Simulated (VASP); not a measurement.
Calculation: PW91 GGA, VASP's PBE PAW potentials (set 64) (plane waves; VASP).

Input for VASP

**POSCAR**
```
HfS2
1
    1.8258623620    -3.1624861595     0.0000000000
    1.8258623620     3.1624861595     0.0000000000
    0.0000000000     0.0000000000     6.9212568768
Hf S
1 2
Direct
  0.0000000000   0.0000000000   0.0000000000
  0.3333330000   0.6666670000   0.2079918535
  0.6666670000   0.3333330000   0.7920081465
```

**KPOINTS**
```
kpoints
0
Gamma
8 8 4
0 0 0
```

**INCAR**
```
ALGO  =  Normal
EDIFF  =  1E-7
ENCUT  =  520
GGA  =  91
ISIF  =  2
ISMEAR  =  -5
LASPH  =  .TRUE.
LCHARG  =  .TRUE.
LEFG  =  .TRUE.
LMAXMIX  =  6
LORBIT  =  11
LREAL  =  .FALSE.
LWAVE  =  .FALSE.
NEDOS  =  601
NELM  =  100
PREC  =  Accurate
SYSTEM  =  HfS2
```

POTCAR, in this order: Hf_pv S (PBE.64 set). Program: vasp_std.

Without a dispersion term in the relaxation, distances and binding between the weakly bound layers, chains or molecules are unreliable, and so is what depends on them.

Q: Predict the energy per atom (σ→0).

A: 
```json
{
 "energy per atom (σ→0)": "-7.651 eV/atom"
}
```

File OSZICAR:
```
...
DAV:  10    -0.229524995679E+02   -0.82002E-04   -0.31841E-03  1456   0.322E-01    0.315E-01
DAV:  11    -0.229526366564E+02   -0.13709E-03   -0.57091E-04  1438   0.149E-01    0.300E-01
DAV:  12    -0.229526259851E+02    0.10671E-04   -0.91162E-05  1478   0.560E-02    0.844E-02
DAV:  13    -0.229526334612E+02   -0.74761E-05   -0.12344E-05  1344   0.266E-02    0.212E-02
DAV:  14    -0.229526356854E+02   -0.22243E-05   -0.31256E-06  1484   0.144E-02    0.555E-03
DAV:  15    -0.229526357938E+02   -0.10836E-06   -0.24983E-07  1361   0.412E-03    0.309E-03
DAV:  16    -0.229526358394E+02   -0.45632E-07   -0.48555E-08  1113   0.151E-03
   1 F= -.22952636E+02 E0= -.22952636E+02  d E =0.000000E+00
```

The compound is HfS2 in the 1T layered structure. It was relaxed first, which changed the volume by +20 %.
